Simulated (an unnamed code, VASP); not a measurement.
# NiWSeS3 (1T-NiS2 under 2H-WSSe, AB) in two plane-wave programs

Wanted: the spread between two codes on one cell, functional and k mesh. Of the first pair: The structure shown is the start of the unnamed-code relaxation below; VASP solves that cell, so the two are compared at the walk's first step.

Program: the unnamed code. Level of theory: plane waves, with VASP 6.6.1 beside it; PBE with D3(BJ). Results are calculated unless marked as measured.

**1. The starting structure**

The cell holds 6 atoms: 3 S, 1 Ni, 1 Se and 1 W. Its edges and angles: a = 3.300 Å, b = 3.300 Å, c = 48.392 Å, α = 90.0°, β = 90.0°, γ = 120.0°. Vacuum lies along c.

**2. The unnamed code: relaxation, PBE with D3(BJ)**

The unnamed code runs on its default PAW (the set named soft_2) files.

The two programs are compared at the cell with which this relaxation starts, whose forces are those of its first step.

input.yaml reads:

```yaml
crystal:
  lattice:
    - [3.3, 0.0, 0.0]
    - [-1.65, 2.8578838325, 0.0]
    - [0.0, 0.0, 48.3922255451]
  atoms:
    - { symbol: S, position: [0.6666666667, 0.3333333333, 0.4101898554] }
    - { symbol: Ni, position: [0.0, 0.0, 0.4312408891] }
    - { symbol: S, position: [0.3333333333, 0.6666666667, 0.4522919227] }
    - { symbol: Se, position: [0.6666666667, 0.3333333333, 0.5153185756] }
    - { symbol: W, position: [0.3333333333, 0.6666666667, 0.5548026025] }
    - { symbol: S, position: [0.6666666667, 0.3333333333, 0.5898101446] }
  periodic: [true, true, false]
kpoints:
  mp_grid: { grid: [12, 12, 1] }
hamiltonian:
  xc: pbe
  dispersion: d3bj
scf:
  occupations: { method: fermi_dirac, width: 0.05 }
  convergence: { dr2_threshold: 1.0e-09 }
relax:
  f_tol: 0.004
  max_steps: 90
  cell: {}
output:
  write_potential: true
  write_density: true
  volumetric_format: npy
```

Run with:

```sh
> dft run input.yaml --threads 2 --pin off --max-ram 4096MiB --backend cpu --events-out ev --progress --plain --runs-dir out
```

Numbers of over 12 decimals in the logs are rounded to 6 here.

Log:

```text
Warning: relax.cell: scf.convergence.dr2_threshold = 1e-9 eV is looser than the 1.71723299679e-10 eV advised for a relaxation that steers and ends on the stress (1e-10 eV for each atom of the cell: 6, times the square of relax.cell.stress_2d_tol = 0.05 N/m over 18.7 Å (the atoms' height at the walk's start and 5 Å past either face), 2.675e-2 GPa, over a crystal's default 0.05). What an SCF threshold leaves in a stress goes as its square root, and in the free energy as the threshold itself, and one threshold admits the most on a small cell: [figures from the program's tests cut] Set scf.convergence.dr2_threshold to 1.71723299679e-10 eV or tighter. [rest of the remark cut]
Engine: dft, x86_64-unknown-linux-gnu
Pseudopotentials: kind: paw
Pseudopotential: S, paw, valence charge 6, recommended cutoff 420 eV (normal), S.paw
Pseudopotential: Ni, paw, valence charge 18, recommended cutoff 420 eV (normal), Ni.paw
Pseudopotential: Se, paw, valence charge 16, recommended cutoff 420 eV (normal), Se.paw
Pseudopotential: W, paw, valence charge 14, recommended cutoff 420 eV (normal), W.paw
Functional definition: PBE
  parameter kappa = 0.804
  parameter beta = 0.066725
  exchange = pbe_x(kappa = kappa, mu = beta*pi^2/3)
  correlation = pbe_c(beta = beta)
Crystal: 6 atoms, lattice volume = 456.388 Å³
Basis set: ecut = 420 eV, 9101 PW (Γ), exchange–correlation on 48×48×648 points (8 copies of the dense FFT grid, shifted against one another)
Bands: 40, of which v1, the nominal top of the filled ones, is band 33 counted from 1 (32 counted from 0)
Symmetry: 6 space group operations
Space group: P3m1 (ITA 156), of the structure as read, at distance tolerance 7.7e-5 Å
k-points: 19 of 144 (time reversal used)
Non-local potential: S, projectors of the file, l = 0: 2, l = 1: 2, l = 2: 2
Non-local potential: Ni, projectors of the file, l = 0: 3, l = 1: 2, l = 2: 3, l = 3: 1
Non-local potential: Se, projectors of the file, l = 0: 2, l = 1: 2, l = 2: 3, l = 3: 1
Non-local potential: W, projectors of the file, l = 0: 3, l = 1: 2, l = 2: 2, l = 3: 1
PAW form: soft (Blöchl's): semilocal exchange-correlation on the pseudo side does not see the compensation charge
PAW one-centre angular grid: S, 110 points (default); XC on 64 Gauss nodes
PAW one-centre angular grid: Ni, 590 points (default); XC on 64 Gauss nodes
PAW one-centre angular grid: Se, 590 points (default); XC on 64 Gauss nodes
PAW one-centre angular grid: W, 590 points (default); XC on 64 Gauss nodes
Initial density: superposition of atomic densities (neutral atoms: chi_scale 0, normalization atom), corrected by the library's trained network
Initial wavefunctions: pseudopotential atomic-orbital guess
Functional: x = pbe(κ = 0.804, μ = 0.219515), c = pbe(β = 0.066725)
SCF iter   1: F=—  HF=-24403.501677 eV  |F-HF|=—  |Δ(HF+E_count)|=         —  Δρ=3.67e-3  dr2=1.50e-1  ethr=1.77e-3  ⟨swp⟩=18.9  Hψ=5513  notcnv=0
preconditioner: auto → Resta (q_TF=auto, 1.977 Å⁻¹)  ε∞=3.0  [insulator: Δε(μ)=0.585 eV  Ē_g=7.816 eV  σ=0.050 eV  W_gap=0.99  n_scr=30 (ndim 8)  ℏωp=11.0 eV  f_vac=0.746  D(μ)=0.02/eV (n_scr^D=0)  ε∞_Penn≈3.0  vacuum switching on, ρ_ref=4.4e-3 e/Å³]
SCF iter   2: F=—  HF=-24403.534631 eV  |F-HF|=—  |Δ(HF+E_count)|=   3.30e-2  Δρ=9.77e-3  dr2=7.35e-1  ethr=2.28e-4  ⟨swp⟩=4.5  Hψ=1921  notcnv=0  defer=14  recentre
preconditioner: auto → LDOS  [metal: Δε(μ)=0.091 eV  Ē_g=7.994 eV  σ=0.050 eV  W_gap=0.38  n_scr=30 (ndim 8)  ℏωp=11.0 eV  f_vac=0.746  D(μ)=1.24/eV (n_scr^D=10)  β→1.0]
SCF iter   3: F=—  HF=-24403.498940 eV  |F-HF|=—  |Δ(HF+E_count)|=   3.57e-2  Δρ=2.59e-3  dr2=8.68e-2  ethr=2.28e-4  ⟨swp⟩=3.4  Hψ=1394  notcnv=0  defer=17
SCF iter   4: F=—  HF=-24403.496449 eV  |F-HF|=—  |Δ(HF+E_count)|=   2.49e-3  Δρ=1.34e-3  dr2=2.34e-2  ethr=1.32e-4  ⟨swp⟩=2.2  Hψ=1047  notcnv=0  defer=17
SCF iter   5: F=—  HF=-24403.494871 eV  |F-HF|=—  |Δ(HF+E_count)|=   1.58e-3  Δρ=3.15e-4  dr2=7.70e-4  ethr=3.54e-5  ⟨swp⟩=3.1  Hψ=1210  notcnv=0  defer=16
SCF iter   6: F=—  HF=-24403.494894 eV  |F-HF|=—  |Δ(HF+E_count)|=   2.29e-5  Δρ=1.97e-4  dr2=2.32e-4  ethr=1.17e-6  ⟨swp⟩=3.1  Hψ=1526  notcnv=0  defer=16
SCF iter   7: F=—  HF=-24403.494928 eV  |F-HF|=—  |Δ(HF+E_count)|=   3.40e-5  Δρ=7.29e-5  dr2=6.08e-5  ethr=3.51e-7  ⟨swp⟩=3.4  Hψ=1512  notcnv=0  defer=16
[...]
SCF iter   6: F=—  HF=-24404.504940 eV  |F-HF|=—  |Δ(HF+E_count)|=   4.07e-6  Δρ=8.66e-7  dr2=1.51e-8  ethr=9.01e-10  ⟨swp⟩=2.9  Hψ=1316  notcnv=0
SCF iter   7: F=—  HF=-24404.504940 eV  |F-HF|=—  |Δ(HF+E_count)|=  6.98e-10  Δρ=4.26e-7  dr2=2.23e-9  ethr=2.29e-11  ⟨swp⟩=3.4  Hψ=1522  notcnv=0
SCF iter   8: F=-24404.504940 eV  HF=-24404.504940 eV  |F-HF|=1.37e-9  |Δ(HF+E_count)|=  3.42e-10  Δρ=2.65e-7  dr2=8.40e-10  ethr=1.52e-12  ⟨swp⟩=12.4  Hψ=6197  notcnv=0
SCF 7 converged in 8 iterations: F = -24404.504940 eV  dr2 = 8.40e-10
relax step   7: F+E_penalty+E_count = -24404.50494007 eV  Δ(F+E_penalty+E_count) = -5.170e-6 eV  max|allowed force component| = 6.600e-3 eV/Å  Δτ_max = 0.0011 Å  P = -0.001 N/m  Ω = 446.510 Å³  energy of the carried Pulay correction = +3.746e-4 eV  fix = [c, alpha, beta]  reactions: c -0.000 N/m  (8 SCF iters, accepted)
[...]
relax step   8: F+E_penalty+E_count = -24404.50494156 eV  Δ(F+E_penalty+E_count) = -1.489e-6 eV  max|allowed force component| = 1.207e-4 eV/Å  Δτ_max = 0.0004 Å  P = -0.000 N/m  Ω = 446.506 Å³  energy of the carried Pulay correction = +3.748e-4 eV  fix = [c, alpha, beta]  reactions: c -0.000 N/m  (7 SCF iters, accepted)
[...]
relax step   9: F+E_penalty+E_count = -24404.50458442 eV  Δ(F+E_penalty+E_count) = +3.571e-4 eV  max|allowed force component| = 2.247e-4 eV/Å  Δτ_max = 0.0000 Å  P = -0.000 N/m  Ω = 446.506 Å³  fix = [c, alpha, beta]  reactions: c -0.000 N/m  stress off target by 4.41e-4 N/m on what of the cell is left free  SCF on the basis re-selected at this cell (its energy is not comparable with the rows above)  (7 SCF iters)
basis re-selected at this cell: Δ(F+E_penalty+E_count) = +3.571e-4 eV, ΔP = -0.000 N/m vs the last step (what re-selecting the basis moved, of the pressure what is left beyond the Pulay correction that the steps carried, after the strain that the cell walked since its last selection, with what the two solves' SCF thresholds leave and, on support functions, any second-order correction that the steps lacked; it is no m [...]
SCF converged after 7 iterations
Free energy (F): -24404.504584 eV
Harris-Foulkes:  -24404.504584 eV  (|F-HF|=4.36e-9)
Internal energy: -24404.499994 eV  (E = F + TS)
E sigma→0 (E₀):  -24404.502289 eV
Entropy (-TS):   -0.004591 eV (-0.765 meV/atom)
Fermi energy:    -5.429511 eV
--- Per-component energies (eV) ---
  E_band       = -2030.977723
  E_kinetic    = 1172.481241
  E_local      = -384893.761347  (includes V_loc(G=0)·N_el)
  E_nonlocal   = 120.915617
  E_hartree    = 191358.530345
  E_xc         = -748.455109
  E_vxc        = -710.314532  (∫ρ·V_xc dr)
  E_paw        = -13899.558754  (= ΣΔE_a)
  E_vpaw       = -437.354154  (= ΣTr[D̂ρ^β])
  E_aug_tail   = -0.000121  (compensation charges beyond the density's cutoff)
  E_ewald      = 182487.400107
  E_disp       = -2.051973  (pairwise vdW)
  E_smearing   = -0.004591  (= −TS)
  E_closure    = 0.000000  (closes the sum)
  Σ components = -24404.504584   (vs F -24404.504584, Δ=0.00e0)
--- Forces (eV/Å), atoms counted from 1 ---
  atom   1  S      0.00000000    -0.00000000    -0.00012724
  atom   2  Ni     0.00000000    -0.00000000    -0.00004480
  atom   3  S      0.00000000     0.00000000     0.00022514
  atom   4  Se     0.00000000    -0.00000000     0.00002183
  atom   5  W      0.00000000     0.00000000    -0.00007503
  atom   6  S      0.00000000    -0.00000000     0.00000273
  max |Σ_I F_I| component: 2.62e-6 eV/Å
--- 2D stress c σ (N/m, compression-positive) ---
       -0.000441       0.000000      -0.000000
        0.000000      -0.000441       0.000000
       -0.000000       0.000000      -0.000000
  P = ½ c Tr σ = -0.0004 N/m
--- Band table (eV; the first three rows and the last of 19) ---
  k-point 0: bands = [... 29 lower, -6.3372, -5.6997, -5.6997, -5.4733, -3.8333, -3.8333, -2.8413, -2.8413, ... 3 higher]
  k-point 1: bands = [... 29 lower, -6.2777, -6.0015, -5.7850, -5.5340, -4.2290, -3.9067, -2.9739, -2.8839, ... 3 higher]
  k-point 2: bands = [... 29 lower, -6.5447, -6.1671, -6.0586, -5.9187, -4.9264, -4.0376, -3.2815, -3.0035, ... 3 higher]
  k-point 18: bands = [... 29 lower, -8.0468, -7.2912, -7.2792, -5.7304, -5.0809, -5.0063, -4.0921, -2.6224, ... 3 higher]
  the weakly bound empty levels are not read free of the cell's end (no_gap_told)
--- Relaxed structure (8 steps of the walk, 8 accepted, 1 SCFs on fresh bases) ---
  F+E_penalty+E_count = -24404.50458442 eV   max|allowed force component| = 2.247e-4 eV/Å   (the final SCF, on the basis selected at the relaxed cell)
  cell:  # Å, volume = 446.5063 Å³
    - [3.264079, 0, 0]
    - [-1.632040, 2.826775, 0]
    - [0, 0, 48.3922255451]
  atoms:
    - { symbol: S, position: [0.666667, 0.333333, 0.408185] }
    - { symbol: Ni, position: [-2.2579336861497294e-17, -1.8503717076815944e-17, 0.433169] }
    - { symbol: S, position: [0.333333, 0.666667, 0.457832] }
    - { symbol: Se, position: [0.666667, 0.333333, 0.517541] }
    - { symbol: W, position: [0.333333, 0.666667, 0.552695] }
    - { symbol: S, position: [0.666667, 0.333333, 0.584233] }
```

Elapsed: 6.3 min, on 2 threads of Intel Xeon at 2.50GHz (Skylake/Cascade Lake), shared host; peak memory 0.86 GiB.

**3. VASP: single point, PBE with D3(BJ), start cell, pair 1**

The same cell, functional, mesh and smearing now go to VASP, with its own data sets.

Lines of VASP's logs that name or quote its potential files are left out.

INCAR reads:

```
SYSTEM = NiWSeS3
PREC = Accurate
ENCUT = 520
EDIFF = 1E-06
NELM = 120
ISMEAR = -1
SIGMA = 0.05
LREAL = .FALSE.
ALGO = Normal
GGA = PE
IVDW = 12
NBANDS = 26
LASPH = .TRUE.
LORBIT = 11
LWAVE = .FALSE.
LCHARG = .FALSE.
ISIF = 2
LDIPOL = .TRUE.
IDIPOL = 3
DIPOL = 0.5 0.5 0.492
LVHAR = .TRUE.
GGA_COMPAT = .FALSE.
EFERMI = MIDGAP
NELMDL = -8
KPAR = 2
```

POSCAR reads:

```
NiWSeS3
1.0
    3.3000000000      0.0000000000      0.0000000000
   -1.6500000000      2.8578840000      0.0000000000
    0.0000000000      0.0000000000     48.3922260000
S Ni Se W
3 1 1 1
Direct
    0.6666666667      0.3333333333      0.4101898516
    0.3333333333      0.6666666667      0.4522919239
    0.6666666667      0.3333333333      0.5898101484
    0.0000000000      0.0000000000      0.4312408774
    0.6666666667      0.3333333333      0.5153185762
    0.3333333333      0.6666666667      0.5548026040
```

KPOINTS reads:

```
Automatic mesh
0
Gamma
12 12 1
0 0 0
```

Potentials, in the order of the species: S, Ni, Se and W (PBE family, release 64).

Run with:

```sh
> mpirun -np 2 vasp_std
```

Log:

```text
[banner, memory and clock lines left out]
running    2 mpi-ranks, on    1 nodes
 distrk:  each k-point on    1 cores,    2 groups
 distr:  one band on    1 cores,    1 groups

 POSCAR found type information on POSCAR S NiSeW
 POSCAR found :  4 types and       6 ions
 LDA part: xc-table for (Slater+PW92), standard interpolation
 POSCAR, INCAR and KPOINTS ok, starting setup
 FFT: planning ... GRIDC
 FFT: planning ... GRID_SOFT
 FFT: planning ... GRID
 WAVECAR not read
 entering main loop
       N       E                     dE             d eps       ncg     rms          rms(c)
DAV:   1     0.320368102606E+03    0.32037E+03   -0.13628E+04   996   0.114E+03
DAV:   2     0.122405024041E+02   -0.30813E+03   -0.29759E+03  1430   0.245E+02
DAV:   3    -0.387271586852E+02   -0.50968E+02   -0.50237E+02  1302   0.109E+02
DAV:   4    -0.404855230756E+02   -0.17584E+01   -0.17444E+01  1304   0.243E+01
DAV:   5    -0.405360975030E+02   -0.50574E-01   -0.50300E-01  1524   0.388E+00
DAV:   6    -0.405372737953E+02   -0.11763E-02   -0.11730E-02  1406   0.532E-01
DAV:   7    -0.405373058946E+02   -0.32099E-04   -0.32077E-04  1560   0.867E-02
DAV:   8    -0.405373066309E+02   -0.73631E-06   -0.73608E-06  1240   0.103E-02    0.284E+01
DAV:   9    -0.461200518510E+02   -0.55827E+01   -0.12989E+02  1268   0.159E+02    0.391E+01
DAV:  10    -0.373492441194E+02    0.87708E+01   -0.16496E+01  1220   0.706E+01    0.155E+01
DAV:  11    -0.374568031803E+02   -0.10756E+00   -0.22777E+01  1442   0.882E+01    0.127E+01
DAV:  12    -0.360269644485E+02    0.14298E+01   -0.68859E+00  1422   0.436E+01    0.306E+00
DAV:  13    -0.360182837204E+02    0.86807E-02   -0.10555E+00  1292   0.864E+00    0.256E+00
DAV:  14    -0.360052974682E+02    0.12986E-01   -0.11556E-01  1238   0.308E+00    0.217E+00
[...]
DAV:  26    -0.359894866653E+02   -0.40823E-04   -0.10432E-05  1384   0.362E-02    0.106E-02
DAV:  27    -0.359895173406E+02   -0.30675E-04   -0.53362E-06  1166   0.186E-02    0.432E-03
DAV:  28    -0.359895322776E+02   -0.14937E-04   -0.17235E-06   704   0.240E-02    0.685E-03
DAV:  29    -0.359895457491E+02   -0.13471E-04   -0.12205E-06   744   0.598E-03    0.600E-03
DAV:  30    -0.359895540007E+02   -0.82516E-05   -0.48338E-07   658   0.106E-02    0.620E-03
DAV:  31    -0.359895566222E+02   -0.26216E-05   -0.18149E-07   502   0.362E-03    0.397E-03
DAV:  32    -0.359895585658E+02   -0.19435E-05   -0.18386E-07   494   0.221E-03    0.181E-03
DAV:  33    -0.359895586742E+02   -0.10837E-06   -0.27462E-08   494   0.161E-03
   1 F= -.37952743E+02 E0= -.37951570E+02  d E =-.234560E-02
```

(Part 1 of 2 ends here.)

[Lines on the potential files, build, host, timing and source positions are cut from VASP's logs without a mark.]

[Logs are printed without paths, hosts, clocks, repeated set-up lines and the standing remarks that a program may print on its own settings, such as how far it seeks lower states.]

[Hosts, paths, dates, database ids (printed as entryN), source tags and the programs' standing remarks are cut or masked in the printed files.]

[VASP runs that did not converge can be left out without a line of their own.]
